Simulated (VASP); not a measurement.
Data:

```yaml
crystal:
  lattice:
    - [0.00000, 2.25838, 2.25838]
    - [2.25838, 0.00000, 2.25838]
    - [2.25838, 2.25838, 0.00000]
  atoms:
    - { symbol: Ta, position: [0.00000, 0.00000, 0.00000] }
    - { symbol: C, position: [0.50000, 0.50000, 0.50000] }
```

Computed with TPSS meta-GGA, VASP's PBE PAW potentials (set 64) (plane waves; VASP 6.6.1). Numerical set-up: 520 eV cut-off, 14×14×14 Γ-centred mesh, first-order Methfessel-Paxton smearing of 0.10 eV, potentials Ta_pv C.

### Question
Give the stress tensor in GPa (positive for a compressed cell).

### Answer

```
-9.10   0.00   0.00
 0.00  -9.10   0.00
 0.00   0.00  -9.10
```
The pressure is its mean diagonal, -9.10 GPa.

The compound is TaC in the rock salt structure. This cell is one point of a volume scan, at 1.03 of the reference volume. The electron count is odd and the run is not spin-polarised, which forces a metal.
